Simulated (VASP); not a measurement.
# TaO2 (P-3m1) in VASP: a series of runs

Runs on TaO2. Level: r2SCAN. Tasks: single point.

All numbers are computed with VASP 6.6.1; they aren't measurements. Logs are shortened: lines on timing, memory, paths and dates and some standing lists are left out, and cuts for length are marked.

**1. The cell of the first run**

The structure is trigonal, space group P-3m1 (No. 164). The conventional cell has a = 2.889 Å, b = 2.889 Å, c = 4.590 Å, α = 90.00°, β = 90.00°, γ = 120.00°. Ta (site symmetry -3m) has 6 O at 2.02 Å within 2.7 Å. O (site symmetry 3m) has 3 Ta at 2.02 Å within 2.7 Å.

**2. Single point, r2SCAN, collinear spin**

POSCAR

```
TaO2
1.0
    2.8886000000      0.0000000000      0.0000000000
   -1.4443000000      2.5016009814      0.0000000000
    0.0000000000      0.0000000000      4.5895292029
Ta O
1 2
Direct
    0.0000000000      0.0000000000      0.0000000000
    0.3333333333      0.6666666667      0.2483402003
    0.6666666667      0.3333333333      0.7516597997
```

INCAR.step1

```
SYSTEM = TaO2
PREC = Accurate ; ENCUT = 520
ISMEAR = 0 ; SIGMA = 0.1
LREAL = .FALSE. ; LASPH = .TRUE.
NELM = 150 ; ISPIN = 2
MAGMOM = 1 0 0 ; LMAXMIX = 4
NBANDS = 22 ; GGA = PE
ALGO = Normal ; EDIFF = 1E-4
LWAVE = .TRUE. ; LCHARG = .FALSE.
```

INCAR.step2

```
SYSTEM = TaO2
PREC = Accurate ; ENCUT = 520
EDIFF = 1E-7 ; ISMEAR = 0
SIGMA = 0.1 ; LREAL = .FALSE.
LASPH = .TRUE. ; NELM = 150
ALGO = Normal ; ISIF = 2
LWAVE = .FALSE. ; LCHARG = .TRUE.
ISPIN = 2 ; MAGMOM = 1 0 0
LORBIT = 11 ; LMAXMIX = 4
METAGGA = R2SCAN ; LMIXTAU = .TRUE.
LELF = .TRUE. ; LVHAR = .TRUE.
NBANDS = 22 ; ISTART = 1
```

KPOINTS

```
regular mesh
0
G
  6 6 4
  0 0 0
```

Potentials or basis: VASP PAW PBE potentials, release 64 (Ta_pv, O).

Launch:

```sh
> cat potpaw_PBE.64/Ta_pv/POTCAR potpaw_PBE.64/O/POTCAR > POTCAR
> cp INCAR.step1 INCAR
> mpirun -np 1 vasp_std > vasp.out
> cp INCAR.step2 INCAR
> mpirun -np 1 vasp_std > vasp.out
```

OUTCAR:

```text
SYSTEM = TaO2
   PREC = Accurate
   ENCUT = 520
   EDIFF = 1E-7
   ISMEAR = 0
   LREAL = .FALSE.
   LASPH = .TRUE.
   NELM = 150
   ISIF = 2
   ISPIN = 2
   LORBIT = 11
   METAGGA = R2SCAN
   ISTART = 1

 ion  position               nearest neighbor table
   1  0.000  0.000  0.000-   2 2.02   3 2.02   3 2.02   2 2.02   3 2.02   2 2.02
   2  0.333  0.667  0.248-   1 2.02   1 2.02   1 2.02
   3  0.667  0.333  0.752-   1 2.02   1 2.02   1 2.02

  LATTYP: Found a hexagonal cell.
 ALAT       =     2.8886000000
 C/A-ratio  =     1.5888420698

  Lattice vectors:

 A1 = (   2.8886000000,   0.0000000000,   0.0000000000)
 A2 = (  -1.4443000000,   2.5016009814,   0.0000000000)
 A3 = (   0.0000000000,   0.0000000000,   4.5895292029)

Analysis of symmetry for initial positions (statically):
=====================================================================
 Subroutine PRICEL returns:
 Original cell was already a primitive cell.

 Routine SETGRP: Setting up the symmetry group for a
 hexagonal supercell.

 Subroutine GETGRP returns: Found 12 space group operations
 (whereof 12 operations were pure point group operations)
 out of a pool of 24 trial point group operations.

The static configuration has the point symmetry D_3d.

Analysis of symmetry for dynamics (positions and initial velocities):
=====================================================================
 Subroutine PRICEL returns:
 Original cell was already a primitive cell.

 Routine SETGRP: Setting up the symmetry group for a
 hexagonal supercell.

 Subroutine GETGRP returns: Found 12 space group operations
 (whereof 12 operations were pure point group operations)
 out of a pool of 24 trial point group operations.

The dynamic configuration has the point symmetry D_3d.

Analysis of structural, dynamic, and magnetic symmetry:
=====================================================================
 Subroutine PRICEL returns:
 Original cell was already a primitive cell.

 Routine SETGRP: Setting up the symmetry group for a
 hexagonal supercell.

 Subroutine GETGRP returns: Found 12 space group operations
 (whereof 12 operations were pure point group operations)
 out of a pool of 24 trial point group operations.

The overall configuration has the point symmetry D_3d.

 Subroutine INISYM returns: Found 12 space group operations
 (whereof 12 operations are pure point group operations),
 and found     1 'primitive' translations

----------------------------------------------------------------------------------------

                                     Primitive cell

  volume of cell :      33.1645

  direct lattice vectors                    reciprocal lattice vectors
     2.888600000  0.000000000  0.000000000     0.346188465  0.199872003  0.000000000
    -1.444300000  2.501600981  0.000000000     0.000000000  0.399744007  0.000000000
     0.000000000  0.000000000  4.589529203     0.000000000  0.000000000  0.217887272

  length of vectors
     2.888600000  2.888600000  4.589529203     0.399744007  0.399744007  0.217887272

  position of ions in fractional coordinates (direct lattice)
     0.000000000  0.000000000  0.000000000
     0.333333333  0.666666667  0.248340200
     0.666666667  0.333333333  0.751659800

  ion indices of the primitive-cell ions
   primitive index   ion index
                 1           1
                 2           2
                 3           3

----------------------------------------------------------------------------------------

 KPOINTS: regular mesh

Automatic generation of k-mesh.
 Grid dimensions read from file:
 generate k-points for:    6    6    4

 Generating k-lattice:

  Cartesian coordinates                     Fractional coordinates (reciprocal lattice)
     0.057698078  0.033312001  0.000000000     0.166666667  0.000000000  0.000000000
     0.000000000  0.066624001  0.000000000     0.000000000  0.166666667  0.000000000
     0.000000000  0.000000000  0.054471818     0.000000000  0.000000000  0.250000000

  Length of vectors
     0.066624001  0.066624001  0.054471818

  Shift w.r.t. Gamma in fractional coordinates (k-lattice)
     0.000000000  0.000000000  0.000000000

 Subroutine IBZKPT returns following result:
 ===========================================

 Found     24 irreducible k-points:

 Following reciprocal coordinates:
            Coordinates               Weight
  0.000000  0.000000  0.000000      1.000000
  0.166667 -0.000000  0.000000      6.000000
  0.333333 -0.000000  0.000000      6.000000
  0.500000 -0.000000  0.000000      3.000000
  0.166667  0.166667  0.000000      6.000000
  0.333333  0.166667  0.000000     12.000000
[... 16 lines left out ...]
  0.333333  0.166667  0.500000     12.000000
  0.333333  0.333333  0.500000      2.000000
   k-points           NKPTS =     24   k-points in BZ     NKDIM =     24   number of bands    NBANDS=     22
   number of dos      NEDOS =    301   number of ions     NIONS =      3
   total plane-waves  NPLWV =  20736
   dimension x,y,z NGX =    24 NGY =   24 NGZ =   36
   dimension x,y,z NGXF=    48 NGYF=   48 NGZF=   72
   ions per type =               1   2
   NGX,Y,Z   is equivalent  to a cutoff of  13.81, 13.81, 13.04 a.u.
   NGXF,Y,Z  is equivalent  to a cutoff of  27.63, 27.63, 26.08 a.u.
 SYSTEM =  TaO2
   PREC   = accura    normal or accurate (medium, high low for compatibility)
   ISTART =      1    job   : 0-new  1-cont  2-samecut
   ICHARG =      0    charge: 1-file 2-atom 10-const
   ISPIN  =      2    spin polarized calculation?
   LNONCOLLINEAR =      F non collinear calculations
   LSORBIT =      F    spin-orbit coupling
   LASPH  =      T    aspherical Exc in radial PAW
   ENCUT  =  520.0 eV  38.22 Ry    6.18 a.u.   5.37  5.37  8.53*2*pi/ulx,y,z
   NELM   =    150;   NELMIN=  2; NELMDL=  0     # of ELM steps
   EDIFF  = 0.1E-06   stopping-criterion for ELM
   LREAL  =      F    real-space projection
   EDIFFG = 0.1E-05   stopping-criterion for IOM
   NSW    =      0    number of steps for IOM
   IBRION =     -1    ionic relax: 0-MD 1-quasi-New 2-CG
   NFREE  =      0    steps in history (QN), initial steepest desc. (CG)
   ISIF   =      2    stress and relaxation
   ISYM   =      2    0-nonsym 1-usesym 2-fastsym
   POTIM  = 0.5000    time-step for ionic-motion
   TEBEG  =    0.0;   TEEND  =   0.0 temperature during run
   PSTRESS=    0.0 pullay stress
   NELECT =      23.0000    total number of electrons
   NUPDOWN=      -1.0000    fix difference up-down
   EMIN   =  10.00;   EMAX   =-10.00  energy-range for DOS
   EFERMI =   0.00;   METHOD = LEGACY
   ISMEAR =     0;   SIGMA  =   0.10  broadening in eV -4-tet -1-fermi 0-gaus
   EFERMI_NEDOS =   21; number of points for ismear=-14 and -15
   IALGO  =     38    algorithm
   IMIX   =      4    mixing-type and parameters
     AMIX     =   0.40;   BMIX     =  1.00
     AMIX_MAG =   1.60;   BMIX_MAG =  1.00
  volume/ion in A,a.u.               =      11.05        74.60
  Fermi-wavevector in a.u.,A,eV,Ry     =   1.449082  2.738368 28.570033  2.099838
  Thomas-Fermi vector in A             =   2.566849
   LORBIT       =     11    0 simple, 1 ext, 2 COOP (PROOUT), +10 PAW based schemes
   METAGGA = R2SCAN    functional components
   LHFCALC =     F    Hartree Fock is set to
   AEXX    =    0.0000 exact exchange contribution
   IVDW    =     0    specifies the selected vdW correction
   LEPSILON=     F    determine dielectric tensor
   LRPA    =     F    only Hartree local field effects (RPA)
 spin polarized calculation
 Gauss-broadening in eV      SIGMA  =   0.10
  energy-cutoff  :      520.00
  volume of cell :       33.16
 maximum number of plane-waves:       911
 NGX is ok and might be reduce to    24
   NGX = 11   NGY = 11   NGZ = 17

 number of electron      22.9999998 magnetization       0.4972476

 Free energy of the ion-electron system (eV)
  ---------------------------------------------------
  ext. energy  EPLUGINS =         0.00000000
  ---------------------------------------------------
  free energy    TOTEN  =       -67.51381198 eV

  energy without entropy =      -67.51136322  energy(sigma->0) =      -67.51258760

 E-fermi :   5.8490     XC(G=0): -12.4819

 val. band max:        5.7372613650   @ k =   0.1667  -0.0000   0.0000
 cond. band min:       5.9179070719   @ k =   0.1667   0.1667   0.5000
 fundamental gap:      0.1806457069
 Fermi energy:         5.8489893844

 spin component 1

 k-point     1 :       0.0000    0.0000    0.0000
  band No.  band energies     occupation
      1     -32.0447      1.00000
      2     -31.4555      1.00000
      3     -31.4555      1.00000
      4     -17.3581      1.00000
      5     -14.9114      1.00000
      6      -3.8012      1.00000
[... 14 lines left out ...]
     21      24.0258      0.00000
     22      24.4338      0.00000
[... 551 lines left out ...]
 k-point    24 :       0.3333    0.3333    0.5000
  band No.  band energies     occupation
      1     -32.4495      1.00000
      2     -32.4495      1.00000
      3     -31.6288      1.00000
      4     -15.6832      1.00000
      5     -15.6832      1.00000
      6      -2.2006      1.00000
[... 14 lines left out ...]
     21      19.8893      0.00000
     22      20.3993      0.00000
 Fermi energy:         5.8489893844

 spin component 2

 k-point     1 :       0.0000    0.0000    0.0000
  band No.  band energies     occupation
      1     -31.7809      1.00000
      2     -31.2014      1.00000
      3     -31.2014      1.00000
      4     -17.2480      1.00000
      5     -14.8092      1.00000
      6      -3.5784      1.00000
[... 14 lines left out ...]
     21      24.4323      0.00000
     22      24.6205      0.00000
[... 552 lines left out ...]
  band No.  band energies     occupation
      1     -32.1874      1.00000
      2     -32.1874      1.00000
      3     -31.3613      1.00000
      4     -15.5811      1.00000
      5     -15.5811      1.00000
      6      -2.0201      1.00000
[... 14 lines left out ...]
     21      20.2777      0.00000
     22      20.7659      0.00000

------------------------ aborting loop because EDIFF is reached ----------------------------------------

  FORCE on cell =-STRESS in cart. coord.  units (eV):
  Direction    XX          YY          ZZ          XY          YZ          ZX
  --------------------------------------------------------------------------------------
  -------------------------------------------------------------------------------------
  Total        7.6623580      7.6623580      2.8650042      0.0000000      0.0000000      0.0000000
  in kB      370.1684823    370.1684823    138.4083399      0.0000000      0.0000000      0.0000000
  external PRESSURE =     292.9151015 kB  Pullay stress =       0.0000000 kB

 VOLUME and BASIS-vectors are now :
 -----------------------------------------------------------------------------
  energy-cutoff  :      520.00
  volume of cell :       33.16
      direct lattice vectors                 reciprocal lattice vectors
     2.888600000  0.000000000  0.000000000     0.346188465  0.199872003  0.000000000
    -1.444300000  2.501600981  0.000000000     0.000000000  0.399744007  0.000000000
     0.000000000  0.000000000  4.589529203     0.000000000  0.000000000  0.217887272

 POSITION                                       TOTAL-FORCE (eV/Angst)
 -----------------------------------------------------------------------------------
      0.00000      0.00000      0.00000         0.000000     -0.000000      0.000000
     -0.00000      1.66773      1.13976         0.000000      0.000000      0.762363
      1.44430      0.83387      3.44976        -0.000000     -0.000000     -0.762363
 -----------------------------------------------------------------------------------
    total drift:                                0.000000     -0.000000     -0.000000

  FREE ENERGIE OF THE ION-ELECTRON SYSTEM (eV)
  ---------------------------------------------------
  free  energy   TOTEN  =       -67.5138119797 eV

  energy  without entropy=      -67.5113632195  energy(sigma->0) =      -67.51258760

 total charge

# of ion       s       p       d       tot
------------------------------------------
    1        0.349   6.346   2.413   9.107
    2        1.586   3.527   0.000   5.114
    3        1.586   3.527   0.000   5.114
--------------------------------------------------
tot          3.521  13.400   2.413  19.334

 magnetization (x)

# of ion       s       p       d       tot
------------------------------------------
    1        0.003   0.001   0.307   0.312
    2        0.001   0.045   0.000   0.046
    3        0.001   0.045   0.000   0.046
--------------------------------------------------
tot          0.006   0.091   0.307   0.404
```

Run time: 77 s. Hardware: 1 thread of Intel Xeon Platinum 8488C (Sapphire Rapids), shared host; peak memory 0.19 GiB.

What came out:

* Free energy: -67.5138 eV
* Pressure: 29.3 GPa
* Largest force: 0.762 eV/Å
* Net moment: 0.50 μB per cell
* Site moments: Ta +0.31; O +0.05 μB
* Valence electrons inside the program's atomic spheres: Ta 9.11; O 5.11

Forces on the atoms (eV/Å):
```
Ta   0.000  0.000  0.000
O    0.000  0.000  0.762
O    0.000  0.000 -0.762
```

Caveat: the k points lie up to 0.42 Å⁻¹ apart; a moment this small can come from the mesh or the smearing; an empty level that is flat over the whole mesh marks a ghost state of the potentials, not a band; the PAW data sets were made with another functional, which shifts forces and pressure a little; spin-orbit coupling is left out, which moves the levels of the heavy elements.

(Continued in part 2 of 2.)
